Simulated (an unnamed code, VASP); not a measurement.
# Mo2N in two plane-wave programs, part 2 of 2

One calculation is typed for both programs; each brings its own data sets. How far apart do they land? The cell is taken from a series of runs on this material, whose earlier steps may have relaxed, scaled, displaced or heated it; both programs get it as it stands.

VASP 6.6.1 and the unnamed code.

So far: The structure; the unnamed code: zone-centre phonons, PBE.

### Step 3. VASP: zone-centre phonons, PBE

Level of this step: PBE, no spin polarisation; plane waves and PAW (N, Mo_sv) (VASP).

The same cell, functional, mesh and smearing now go to VASP, with its own data sets.

Lines of VASP's logs that name or quote its potential files are left out.

INCAR

```
SYSTEM = Mo2N
PREC = Accurate
ENCUT = 600
EDIFF = 1E-08
NELM = 120
ISMEAR = 1
SIGMA = 0.2
LREAL = .FALSE.
ALGO = Normal
GGA = PE
NBANDS = 22
LASPH = .TRUE.
LORBIT = 11
LWAVE = .FALSE.
LCHARG = .FALSE.
ISIF = 2
IBRION = 8
GGA_COMPAT = .FALSE.
NELMDL = -8
KPAR = 2
```

POSCAR

```
Mo2N
1.0
    2.7451225334      0.0000000000      0.0000000000
   -1.3725612667      2.3773458504      0.0000000000
    0.0000000000      0.0000000000     28.6000000000
N Mo
1 2
Direct
    0.0000000000      0.0000000000      0.3496503497
    0.3333333333      0.6666666667      0.3999836940
    0.6666666667      0.3333333333      0.2993170054
```

KPOINTS

```
Automatic mesh
0
Gamma
18 18 1
0 0 0
```

Potentials, in the order of the species: N and Mo_sv (PBE family, release 64).

Command:

```sh
$ mpirun -np 2 vasp_std
```

Numbers of over 12 decimals in the logs are rounded to 6 here.

What it wrote:

```text
[banner, memory and clock lines left out]
running    2 mpi-ranks, on    1 nodes
 distrk:  each k-point on    1 cores,    2 groups
 distr:  one band on    1 cores,    1 groups

 POSCAR found type information on POSCAR N Mo
 POSCAR found :  2 types and       3 ions
 LDA part: xc-table for (Slater+PW92), standard interpolation
 POSCAR, INCAR and KPOINTS ok, starting setup
 FFT: planning ... GRIDC
 FFT: planning ... GRID_SOFT
 FFT: planning ... GRID
 WAVECAR not read
 entering main loop
       N       E                     dE             d eps       ncg     rms          rms(c)
DAV:   1     0.328568400494E+03    0.32857E+03   -0.19769E+04  2108   0.135E+03
DAV:   2    -0.105022164933E+02   -0.33907E+03   -0.32640E+03  1988   0.366E+02
DAV:   3    -0.309401940233E+02   -0.20438E+02   -0.19566E+02  2074   0.808E+01
DAV:   4    -0.316435973972E+02   -0.70340E+00   -0.67561E+00  2004   0.136E+01
DAV:   5    -0.316662018301E+02   -0.22604E-01   -0.22518E-01  2058   0.202E+00
DAV:   6    -0.316669926318E+02   -0.79080E-03   -0.79044E-03  2130   0.305E-01
DAV:   7    -0.316670076022E+02   -0.14970E-04   -0.14969E-04  2086   0.367E-02
DAV:   8    -0.316670077892E+02   -0.18700E-06   -0.18696E-06  2096   0.488E-03    0.295E+01
DAV:   9    -0.285373265147E+02    0.31297E+01   -0.21245E+01  1952   0.315E+01    0.849E+00
DAV:  10    -0.281872274680E+02    0.35010E+00   -0.39951E+00  1892   0.130E+01    0.682E+00
DAV:  11    -0.280051094716E+02    0.18212E+00   -0.92879E-01  1900   0.710E+00    0.543E-01
DAV:  12    -0.280037502709E+02    0.13592E-02   -0.41688E-02  1802   0.166E+00    0.254E-01
DAV:  13    -0.280027731170E+02    0.97715E-03   -0.33161E-03  2130   0.436E-01    0.831E-02
DAV:  14    -0.280025270460E+02    0.24607E-03   -0.55849E-04  2020   0.172E-01    0.489E-02
[...]
DAV:  22    -0.280027175310E+02   -0.16591E-04   -0.96324E-07  1452   0.290E-03    0.479E-04
DAV:  23    -0.280027220062E+02   -0.44752E-05   -0.15438E-07  1538   0.130E-03    0.203E-04
DAV:  24    -0.280027256668E+02   -0.36606E-05   -0.12455E-07  1426   0.671E-04    0.123E-04
DAV:  25    -0.280027267890E+02   -0.11221E-05   -0.40831E-08  1336   0.367E-04    0.617E-05
DAV:  26    -0.280027270162E+02   -0.22719E-06   -0.47688E-09  1180   0.166E-04    0.140E-05
DAV:  27    -0.280027270571E+02   -0.40934E-07   -0.40322E-10  1048   0.738E-05    0.497E-06
DAV:  28    -0.280027270684E+02   -0.11319E-07   -0.44732E-11  1030   0.427E-05    0.235E-06
DAV:  29    -0.280027270740E+02   -0.55920E-08    0.13490E-10   982   0.293E-05
   1 F= -.28002727E+02 E0= -.28003577E+02  d E =0.254948E-02
 Linear response reoptimize wavefunctions to high precision
DAV:   1    -0.280027270746E+02   -0.64574E-09    0.22807E-10   934   0.147E-05
DAV:   2    -0.280027270746E+02    0.10914E-10    0.25270E-10   880   0.588E-06
 Linear response DOF=           4
 Linear response progress:
  Degree of freedom:   1/  4
       N       E                     dE             d eps       ncg     rms          rms(c)
RMM:   1    -0.237113631288E+00   -0.23711E+00    0.29465E-02  8431   0.228E+00
RMM:   2    -0.223314142890E+00    0.13799E-01   -0.19034E-02  6360   0.578E-01    0.242E-01
RMM:   3    -0.224499163895E+00   -0.11850E-02   -0.28134E-03  6921   0.193E-01    0.129E-01
RMM:   4    -0.226039704642E+00   -0.15405E-02   -0.63577E-04  6607   0.123E-01    0.259E-02
RMM:   5    -0.226094867291E+00   -0.55163E-04   -0.57911E-05  7544   0.319E-02    0.619E-03
RMM:   6    -0.226052154458E+00    0.42713E-04   -0.47197E-06  7263   0.782E-03    0.182E-03
RMM:   7    -0.226049646133E+00    0.25083E-05   -0.81042E-07  7315   0.259E-03    0.445E-04
RMM:   8    -0.226055929102E+00   -0.62830E-05   -0.32505E-07  7801   0.918E-04    0.141E-04
RMM:   9    -0.226055449908E+00    0.47919E-06   -0.16110E-07  7795   0.237E-04    0.223E-05
RMM:  10    -0.226055398944E+00    0.50963E-07   -0.52644E-08  7858   0.716E-05    0.782E-06
RMM:  11    -0.226055331782E+00    0.67162E-07   -0.38839E-08  7571   0.286E-05    0.250E-06
RMM:  12    -0.226055344888E+00   -0.13105E-07   -0.17424E-08  7419   0.104E-05    0.141E-06
RMM:  13    -0.226055347561E+00   -0.26735E-08   -0.12773E-08  6462   0.483E-06    0.657E-07
 first order change of Fermi-energy   0.57064E-02
 force on displaced ion       1 direction 1 :  -5.073   0.000   0.000
 Linear response progress:
  Degree of freedom:   2/  4
       N       E                     dE             d eps       ncg     rms          rms(c)
RMM:   1    -0.291170969287E+00   -0.29117E+00    0.98097E-02  3560   0.251E+00
RMM:   2    -0.274720106584E+00    0.16451E-01   -0.17272E-02  2424   0.638E-01    0.702E-01
RMM:   3    -0.275456393390E+00   -0.73629E-03   -0.40736E-03  2555   0.267E-01    0.404E-01
RMM:   4    -0.277122912836E+00   -0.16665E-02   -0.99688E-04  2579   0.175E-01    0.215E-02
RMM:   5    -0.276976840430E+00    0.14607E-03   -0.93963E-05  2853   0.472E-02    0.127E-02
RMM:   6    -0.276945843950E+00    0.30996E-04   -0.21434E-05  2630   0.198E-02    0.225E-02
RMM:   7    -0.276905358452E+00    0.40485E-04   -0.79376E-06  2443   0.137E-02    0.161E-03
RMM:   8    -0.276918961364E+00   -0.13603E-04   -0.17698E-06  2736   0.482E-03    0.758E-04
RMM:   9    -0.276919688906E+00   -0.72754E-06    0.46891E-07  2741   0.142E-03    0.386E-04
RMM:  10    -0.276920897027E+00   -0.12081E-05    0.23860E-07  2886   0.670E-04    0.193E-04
RMM:  11    -0.276922055648E+00   -0.11586E-05    0.55974E-08  2692   0.374E-04    0.142E-04
RMM:  12    -0.276921670189E+00    0.38546E-06   -0.44557E-08  2989   0.376E-04    0.676E-05
RMM:  13    -0.276921262830E+00    0.40736E-06   -0.68094E-08  2848   0.203E-04    0.350E-05
RMM:  14    -0.276921127500E+00    0.13533E-06    0.15328E-08  2984   0.158E-04    0.218E-05
RMM:  15    -0.276921192842E+00   -0.65343E-07   -0.90439E-08  2921   0.858E-05    0.110E-05
RMM:  16    -0.276921214744E+00   -0.21902E-07   -0.13802E-08  2900   0.861E-05    0.466E-06
RMM:  17    -0.276921240512E+00   -0.25768E-07   -0.26500E-08  2800   0.395E-05    0.233E-06
RMM:  18    -0.276921230441E+00    0.10071E-07   -0.85917E-09  2712   0.260E-05    0.147E-06
RMM:  19    -0.276921224832E+00    0.56090E-08   -0.52625E-09  2288   0.185E-05    0.585E-07
 first order change of Fermi-energy  -0.57161E-02
 force on displaced ion       1 direction 3 :  -0.000  -0.000 -15.289
 Linear response progress:
  Degree of freedom:   3/  4
       N       E                     dE             d eps       ncg     rms          rms(c)
RMM:   1    -0.725463343853E+00   -0.72546E+00    0.37096E+00  7583   0.205E+01
RMM:   2    -0.526833103605E+00    0.19863E+00   -0.29640E-01 10503   0.376E+00    0.198E-01
RMM:   3    -0.524704421670E+00    0.21287E-02   -0.10759E-02 14205   0.611E-01    0.108E-01
RMM:   4    -0.522987232605E+00    0.17172E-02   -0.17626E-03 15439   0.230E-01    0.423E-02
RMM:   5    -0.522695139241E+00    0.29209E-03   -0.34265E-04 16598   0.792E-02    0.717E-03
RMM:   6    -0.522812506911E+00   -0.11737E-03   -0.19680E-04 14985   0.306E-02    0.102E-02
RMM:   7    -0.522833172653E+00   -0.20666E-04   -0.24856E-04 14770   0.168E-02    0.332E-03
RMM:   8    -0.522933451138E+00   -0.10028E-03   -0.19366E-04 13871   0.128E-02    0.156E-03
RMM:   9    -0.522942236076E+00   -0.87849E-05   -0.10604E-04 15517   0.589E-03    0.234E-04
RMM:  10    -0.522938440889E+00    0.37952E-05   -0.69051E-05 15328   0.326E-03    0.151E-04
RMM:  11    -0.522938789541E+00   -0.34865E-06   -0.45881E-05 16142   0.194E-03    0.131E-04
RMM:  12    -0.522941173705E+00   -0.23842E-05   -0.29046E-05 15107   0.139E-03    0.448E-05
RMM:  13    -0.522942283648E+00   -0.11099E-05   -0.18736E-05 16140   0.882E-04    0.245E-05
RMM:  14    -0.522943010292E+00   -0.72664E-06   -0.11868E-05 16060   0.573E-04    0.144E-05
RMM:  15    -0.522943641133E+00   -0.63084E-06   -0.77667E-06 15553   0.398E-04    0.935E-06
RMM:  16    -0.522943150408E+00    0.49072E-06   -0.50074E-06 13755   0.267E-04    0.228E-05
RMM:  17    -0.522943623975E+00   -0.47357E-06   -0.35329E-06 14281   0.194E-04    0.594E-06
RMM:  18    -0.522943334275E+00    0.28970E-06   -0.22278E-06 13583   0.131E-04    0.235E-05
RMM:  19    -0.522943323933E+00    0.10343E-07   -0.15868E-06 14906   0.816E-05    0.282E-05
RMM:  20    -0.522943717184E+00   -0.39325E-06   -0.10914E-06 15080   0.814E-05    0.100E-05
RMM:  21    -0.522943722891E+00   -0.57072E-08   -0.67087E-07 16810   0.423E-05    0.110E-05
RMM:  22    -0.522943740833E+00   -0.17942E-07   -0.45050E-07 15089   0.279E-05    0.112E-05
RMM:  23    -0.522943766132E+00   -0.25299E-07   -0.30173E-07 15032   0.202E-05    0.112E-05
 first order change of Fermi-energy   0.31742E-03
 force on displaced ion       2 direction 1 :  -4.036   0.001  -0.000
 Linear response progress:
  Degree of freedom:   4/  4
       N       E                     dE             d eps       ncg     rms          rms(c)
RMM:   1    -0.104378067041E+01   -0.10438E+01    0.35339E+00  1751   0.204E+01
RMM:   2    -0.838803095235E+00    0.20498E+00   -0.32394E-01  2416   0.366E+00    0.556E-01
RMM:   3    -0.839839922478E+00   -0.10368E-02   -0.89214E-03  2985   0.529E-01    0.351E-01
RMM:   4    -0.852032028646E+00   -0.12192E-01   -0.12940E-02  3015   0.458E-01    0.636E-01
RMM:   5    -0.838898715052E+00    0.13133E-01   -0.42187E-03  2646   0.318E-01    0.270E-02
RMM:   6    -0.838879330548E+00    0.19385E-04   -0.36304E-04  3206   0.788E-02    0.103E-02
RMM:   7    -0.838896308997E+00   -0.16978E-04   -0.46464E-05  3222   0.247E-02    0.620E-03
RMM:   8    -0.838914672384E+00   -0.18363E-04   -0.25701E-05  3172   0.116E-02    0.264E-03
RMM:   9    -0.838916073197E+00   -0.14008E-05   -0.42046E-06  3562   0.582E-03    0.103E-03
RMM:  10    -0.838914104635E+00    0.19686E-05   -0.97661E-06  3197   0.269E-03    0.249E-04
RMM:  11    -0.838912703498E+00    0.14011E-05   -0.49247E-06  3385   0.148E-03    0.127E-04
RMM:  12    -0.838913040232E+00   -0.33673E-06   -0.44807E-06  3073   0.956E-04    0.933E-05
RMM:  13    -0.838913585390E+00   -0.54516E-06   -0.26788E-06  3439   0.641E-04    0.452E-05
RMM:  14    -0.838913811422E+00   -0.22603E-06   -0.21805E-06  2984   0.417E-04    0.306E-05
RMM:  15    -0.838914267018E+00   -0.45560E-06   -0.14643E-06  3301   0.307E-04    0.126E-05
RMM:  16    -0.838914422909E+00   -0.15589E-06   -0.10173E-06  3404   0.188E-04    0.757E-06
RMM:  17    -0.838914524297E+00   -0.10139E-06   -0.65501E-07  3286   0.128E-04    0.807E-06
RMM:  18    -0.838914613232E+00   -0.88936E-07   -0.32468E-07  3188   0.959E-05    0.535E-06
RMM:  19    -0.838914682632E+00   -0.69400E-07   -0.32334E-07  3158   0.879E-05    0.228E-06
RMM:  20    -0.838914713591E+00   -0.30959E-07   -0.14583E-07  3205   0.455E-05    0.114E-06
RMM:  21    -0.838914724428E+00   -0.10837E-07   -0.76162E-08  3239   0.258E-05    0.134E-06
RMM:  22    -0.838914728829E+00   -0.44009E-08   -0.55880E-08  2929   0.170E-05    0.192E-06
 first order change of Fermi-energy  -0.25786E+00
 force on displaced ion       2 direction 3 :  -0.000   0.000 -11.440
 Linear response finished
```

OUTCAR, selected parts (step 3):

```text
ion  position               nearest neighbor table
   1  0.000  0.000  0.350-   2 2.14   3 2.14   2 2.14   3 2.14   3 2.14   2 2.14
   2  0.333  0.667  0.400-   1 2.14   1 2.14   1 2.14   3 3.29   3 3.29   3 3.29
   3  0.667  0.333  0.299-   1 2.14   1 2.14   1 2.14   2 3.29   2 3.29   2 3.29

  LATTYP: Found a hexagonal cell.
 ALAT       =     2.7451225334
 C/A-ratio  =    10.4184784657

 Subroutine GETGRP returns: Found 12 space group operations
 (whereof  6 operations were pure point group operations)

The static configuration has the point symmetry C_3v.
 The point group associated with its full space group is D_3d.

 Found     37 irreducible k-points:

   k-points           NKPTS =     37   k-points in BZ     NKDIM =     37   number of bands    NBANDS=     22

   dimension x,y,z NGX =    24 NGY =   24 NGZ =  240
   dimension x,y,z NGXF=    48 NGYF=   48 NGZF=  480

   ENCUT  =  600.0 eV  44.10 Ry    6.64 a.u.   5.48  5.48 57.12*2*pi/ulx,y,z

   NELECT =      33.0000    total number of electrons

 k-points in reciprocal lattice and weights: Automatic mesh
   0.00000000  0.00000000  0.00000000       0.003
   0.05555556  0.00000000  0.00000000       0.019
   0.11111111  0.00000000  0.00000000       0.019
   0.16666667 -0.00000000  0.00000000       0.019
   0.22222222 -0.00000000  0.00000000       0.019
   0.27777778  0.00000000  0.00000000       0.019
   0.33333333 -0.00000000  0.00000000       0.019
   0.38888889  0.00000000  0.00000000       0.019
   0.44444444 -0.00000000  0.00000000       0.019
[...]
0.33333333  0.27777778  0.00000000       0.037
   0.33333333  0.33333333  0.00000000       0.006

 average (electrostatic) potential at core
       1 -71.9562       2 -83.6926       3 -83.6926

  Total        1.9654828      1.9654828      0.0644299      0.0000000      0.0000000      0.0000000
  in kB       16.8717327     16.8717327      0.5530669      0.0000000      0.0000000      0.0000000
  external PRESSURE =      11.4321775 kB  Pullay stress =       0.0000000 kB

  energy-cutoff  :      600.00
  volume of cell :      186.65
      direct lattice vectors                 reciprocal lattice vectors
     2.745122533  0.000000000  0.000000000     0.364282464  0.210318579  0.000000000
    -1.372561267  2.377345850  0.000000000     0.000000000  0.420637157  0.000000000
     0.000000000  0.000000000 28.600000000     0.000000000  0.000000000  0.034965035

 POSITION                                       TOTAL-FORCE (eV/Angst)
 -----------------------------------------------------------------------------------
      0.00000      0.00000     10.00000         0.000000      0.000000      0.000000
     -0.00000      1.58490     11.43953         0.000000     -0.000000      0.044011
      1.37256      0.79245      8.56047        -0.000000      0.000000     -0.044011
 -----------------------------------------------------------------------------------
    total drift:                               -0.000000     -0.000000      0.000024

 Eigenvectors and eigenvalues of the dynamical matrix
 ----------------------------------------------------

   1 f  =   16.922631 THz   106.328024 2PiTHz  564.478196 cm-1    69.986345 meV
             X         Y         Z           dx          dy          dz
      0.000000  0.000000 10.000000    -0.000000   -0.000000    0.965370
     -0.000000  1.584897 11.439534    -0.000000   -0.000000   -0.184474
      1.372561  0.792449  8.560466     0.000000    0.000000   -0.184474

   2 f  =    9.746275 THz    61.237653 2PiTHz  325.100744 cm-1    40.307337 meV
             X         Y         Z           dx          dy          dz
      0.000000  0.000000 10.000000    -0.965534   -0.000001   -0.000000
     -0.000000  1.584897 11.439534     0.184043    0.000000    0.000000
      1.372561  0.792449  8.560466     0.184043    0.000000    0.000000

   3 f  =    9.746275 THz    61.237653 2PiTHz  325.100744 cm-1    40.307337 meV
             X         Y         Z           dx          dy          dz
      0.000000  0.000000 10.000000    -0.000001    0.965534    0.000000
     -0.000000  1.584897 11.439534     0.000000   -0.184043   -0.000000
      1.372561  0.792449  8.560466     0.000000   -0.184043   -0.000000

   4 f  =    6.228544 THz    39.135096 2PiTHz  207.761862 cm-1    25.759176 meV
             X         Y         Z           dx          dy          dz
      0.000000  0.000000 10.000000     0.000000    0.000000    0.000000
     -0.000000  1.584897 11.439534    -0.000000   -0.000000   -0.707107
      1.372561  0.792449  8.560466     0.000000    0.000000    0.707107

   5 f  =    3.758694 THz    23.616574 2PiTHz  125.376551 cm-1    15.544704 meV
             X         Y         Z           dx          dy          dz
      0.000000  0.000000 10.000000     0.000000   -0.000000   -0.000000
     -0.000000  1.584897 11.439534    -0.707107   -0.000000    0.000000
      1.372561  0.792449  8.560466     0.707107    0.000000   -0.000000

   6 f  =    3.758694 THz    23.616574 2PiTHz  125.376551 cm-1    15.544704 meV
             X         Y         Z           dx          dy          dz
      0.000000  0.000000 10.000000    -0.000000   -0.000000   -0.000000
     -0.000000  1.584897 11.439534    -0.000000    0.707107   -0.000000
      1.372561  0.792449  8.560466     0.000000   -0.707107   -0.000000

   7 f/i=    0.001870 THz     0.011748 2PiTHz    0.062369 cm-1     0.007733 meV
             X         Y         Z           dx          dy          dz
      0.000000  0.000000 10.000000    -0.000000    0.000000    0.260885
     -0.000000  1.584897 11.439534    -0.000000    0.000000    0.682620
      1.372561  0.792449  8.560466    -0.000000    0.000000    0.682620

   8 f/i=    0.005072 THz     0.031868 2PiTHz    0.169182 cm-1     0.020976 meV
             X         Y         Z           dx          dy          dz
      0.000000  0.000000 10.000000     0.144092   -0.216751    0.000000
     -0.000000  1.584897 11.439534     0.377971   -0.568565    0.000000
      1.372561  0.792449  8.560466     0.377971   -0.568565    0.000000

   9 f/i=    0.005072 THz     0.031868 2PiTHz    0.169182 cm-1     0.020976 meV
             X         Y         Z           dx          dy          dz
      0.000000  0.000000 10.000000    -0.216751   -0.144092    0.000000
     -0.000000  1.584897 11.439534    -0.568565   -0.377971    0.000000
      1.372561  0.792449  8.560466    -0.568565   -0.377971    0.000000

 ELASTIC MODULI CONTR FROM IONIC RELAXATION (kBar)
 Direction    XX          YY          ZZ          XY          YZ          ZX
 --------------------------------------------------------------------------------
 XX        -269.5554   -229.5215   -366.2894     -0.0000     42.9647      0.0000
 YY        -229.5215   -269.5554   -366.2894     -0.0000    -42.9647      0.0000
 ZZ        -366.2894   -366.2894   -537.6641     -0.0000      0.0000      0.0000
 XY          -0.0000     -0.0000     -0.0000    -20.0169     -0.0000     51.4122
 YZ          42.9647    -42.9647      0.0000     -0.0000    -92.2203      0.0000
 ZX           0.0000      0.0000      0.0000     51.4122      0.0000   -132.0491
 --------------------------------------------------------------------------------
```

This run has no spin polarisation, so a moment on Mo, if there is one, isn't seen. Its electron count is odd, so without a moment it is a metal by construction.

### Step 4. Side by side

Known differences besides the potentials themselves: the unnamed code cuts the interaction across the vacuum, VASP repeats the sheet without a dipole correction; the cutoff is 420 eV in the unnamed code and 600 eV in VASP. Total energies have different zeros and are not compared.

Compared:

```csv
quantity,unnamed code,VASP,difference
optical mode 1 to 2 (cm⁻¹),125.6,125.4,+0.15 %
optical mode 3 (cm⁻¹),206.9,207.8,-0.42 %
optical mode 4 to 5 (cm⁻¹),324.5,325.1,-0.18 %
optical mode 6 (cm⁻¹),562.7,564.5,-0.32 %
```

Modes are paired by rising frequency, not by their patterns, so a pair may set unlike modes beside each other; they are those without the splitting of longitudinal modes. Where the cell holds vacuum, a pressure given here is an average over it and none of the material.

### Step 5. Results

- r.m.s. difference of the optical zone-centre modes, each program's sorted by frequency (zone-centre phonons, PBE): 0.89 cm⁻¹

**Reading.** The r.m.s. difference of the optical zone-centre modes, each program's sorted by frequency is 0.89 cm⁻¹ (zone-centre phonons, PBE). How closely two codes agree says nothing of how well the functional describes the real material.

[Lines on the potential files, build, host, timing and source positions are cut from VASP's logs without a mark.]

[Logs are printed without paths, hosts, clocks, repeated set-up lines and the standing remarks that a program may print on its own settings, such as how far it seeks lower states.]

[Hosts, paths, dates, database ids (printed as entryN), source tags and the programs' standing remarks are cut or masked in the printed files.]

[VASP runs that did not converge can be left out without a line of their own.]
